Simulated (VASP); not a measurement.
Output of a VASP run:

**OSZICAR**
```
...
       N       E                     dE             d eps       ncg     rms          rms(c)
DAV:   1    -0.220189068410E+02   -0.45681E-01   -0.20786E+00   600   0.985E+00    0.164E+00
DAV:   2    -0.219912161359E+02    0.27691E-01   -0.10062E-01   782   0.223E+00    0.711E-01
DAV:   3    -0.219857722790E+02    0.54439E-02   -0.14177E-02   752   0.662E-01    0.344E-01
DAV:   4    -0.219842566891E+02    0.15156E-02   -0.23680E-03   835   0.297E-01    0.204E-01
DAV:   5    -0.219837083306E+02    0.54836E-03   -0.98331E-04   740   0.183E-01    0.921E-02
DAV:   6    -0.219836518602E+02    0.56470E-04   -0.13989E-04   861   0.895E-02    0.428E-02
DAV:   7    -0.219836492957E+02    0.25646E-05   -0.26294E-05   818   0.355E-02    0.170E-02
DAV:   8    -0.219836501185E+02   -0.82288E-06   -0.50497E-06   642   0.206E-02    0.486E-03
DAV:   9    -0.219836506036E+02   -0.48502E-06   -0.92804E-07   838   0.823E-03    0.227E-03
DAV:  10    -0.219836506420E+02   -0.38424E-07   -0.14494E-07   531   0.273E-03
   4 F= -.21983651E+02 E0= -.21983651E+02  d E =-.104247E-01
       N       E                     dE             d eps       ncg     rms          rms(c)
DAV:   1    -0.220003689951E+02   -0.16718E-01   -0.87843E-01   600   0.640E+00    0.107E+00
DAV:   2    -0.219887035396E+02    0.11665E-01   -0.42613E-02   775   0.145E+00    0.468E-01
DAV:   3    -0.219864097500E+02    0.22938E-02   -0.60860E-03   759   0.434E-01    0.225E-01
DAV:   4    -0.219858246210E+02    0.58513E-03   -0.97583E-04   800   0.193E-01    0.132E-01
DAV:   5    -0.219856126851E+02    0.21194E-03   -0.41912E-04   740   0.121E-01    0.592E-02
DAV:   6    -0.219855987836E+02    0.13902E-04   -0.53402E-05   838   0.582E-02    0.282E-02
DAV:   7    -0.219855994285E+02   -0.64490E-06   -0.11662E-05   797   0.242E-02    0.111E-02
DAV:   8    -0.219856000851E+02   -0.65660E-06   -0.21363E-06   656   0.135E-02    0.310E-03
DAV:   9    -0.219856003867E+02   -0.30159E-06   -0.45956E-07   810   0.595E-03    0.143E-03
DAV:  10    -0.219856004029E+02   -0.16257E-07   -0.47699E-08   370   0.164E-03
   5 F= -.21985600E+02 E0= -.21985600E+02  d E =-.123745E-01
       N       E                     dE             d eps       ncg     rms          rms(c)
DAV:   1    -0.219856396678E+02   -0.39281E-04   -0.23050E-03   600   0.328E-01    0.551E-02
DAV:   2    -0.219856088323E+02    0.30836E-04   -0.11354E-04   775   0.741E-02    0.244E-02
DAV:   3    -0.219856025590E+02    0.62733E-05   -0.15662E-05   759   0.219E-02    0.117E-02
DAV:   4    -0.219856008837E+02    0.16753E-05   -0.24191E-06   800   0.952E-03    0.679E-03
DAV:   5    -0.219856002745E+02    0.60915E-06   -0.11845E-06   733   0.635E-03    0.294E-03
DAV:   6    -0.219856003050E+02   -0.30424E-07   -0.11478E-07   496   0.293E-03
   6 F= -.21985600E+02 E0= -.21985600E+02  d E =-.123744E-01
       N       E                     dE             d eps       ncg     rms          rms(c)
DAV:   1    -0.219856187730E+02   -0.18498E-04   -0.35358E-03   600   0.322E-01    0.733E-02
DAV:   2    -0.219856262467E+02   -0.74736E-05   -0.16897E-04   635   0.838E-02    0.424E-02
DAV:   3    -0.219856252776E+02    0.96902E-06   -0.65251E-06   832   0.172E-02    0.166E-02
DAV:   4    -0.219856253695E+02   -0.91839E-07   -0.15129E-06   733   0.700E-03    0.637E-03
DAV:   5    -0.219856254888E+02   -0.11936E-06   -0.13229E-07   482   0.248E-03    0.174E-03
DAV:   6    -0.219856254687E+02    0.20158E-07   -0.31317E-08   342   0.140E-03
   7 F= -.21985625E+02 E0= -.21985625E+02  d E =-.251637E-04
```

### OUTCAR
```
------------------------ aborting loop because EDIFF is reached ----------------------------------------
  FORCE on cell =-STRESS in cart. coord.  units (eV):
  Direction    XX          YY          ZZ          XY          YZ          ZX
  --------------------------------------------------------------------------------------
  Total        0.2406998      0.2406997      0.2459382      0.0000000      0.0000000     -0.0000000
  in kB        4.8254472      4.8254464      4.9304640      0.0000000      0.0000000     -0.0000000
  external PRESSURE =       4.8604525 kB  Pullay stress =       0.0000000 kB
  volume of cell :       79.92
      direct lattice vectors                 reciprocal lattice vectors
     1.834890661 -3.178123561  0.000000000     0.272495801 -0.157325538  0.000000000
     1.834890661  3.178123561 -0.000000000     0.272495801  0.157325538 -0.000000000
     0.000000000  0.000000000  6.852321952     0.000000000  0.000000000  0.145935933
  FREE ENERGIE OF THE ION-ELECTRON SYSTEM (eV)
  ---------------------------------------------------
  free  energy   TOTEN  =       -21.9856254687 eV

  energy  without entropy=      -21.9856254687  energy(sigma->0) =      -21.98562547

 reached required accuracy - stopping structural energy minimisation
```
(Selected blocks of OUTCAR.)

POSCAR:
```
HfS2
1
    1.8031186431    -3.1230928837     0.0000000000
    1.8031186431     3.1230928837     0.0000000000
    0.0000000000     0.0000000000     7.0959332832
Hf S
1 2
Direct
  0.0000000000   0.0000000000   1.0000000000
  0.3333330000   0.6666670000   0.1992816783
  0.6666670000   0.3333330000   0.8007183217
```

Write an INCAR and KPOINTS that could have produced this output.

This is not unique; one that fits is the input of the run itself, RPBE GGA, plane waves, VASP's PBE PAW potentials (set 64).

**KPOINTS**
```
Automatic mesh
0
Gamma
7 7 3
0 0 0
```

**INCAR**
```
# general
SYSTEM  = HfS2
PREC    = Accurate
ENCUT   = 520
LREAL   = .FALSE.
LASPH   = .TRUE.

# electronic loop
EDIFF   = 1E-7
NELM    = 100
ALGO    = Normal
LMAXMIX = 6

# smearing
ISMEAR  = 0
SIGMA   = 0.05

# functional
GGA     = RP

# ions
IBRION  = 2
NSW     = 30
ISIF    = 4
EDIFFG  = -0.01

# output
LWAVE   = .FALSE.
LCHARG  = .FALSE.
```

POTCAR, in this order: Hf_pv S (PBE.64 set). Program: vasp_std.

Without a dispersion term in the relaxation, distances and binding between the weakly bound layers, chains or molecules are unreliable, and so is what depends on them.

The compound is HfS2 in the 1T layered structure. This cell is one point of a volume scan, at 0.94 of the reference volume. Symmetry was kept, so distortions that lower it aren't found.
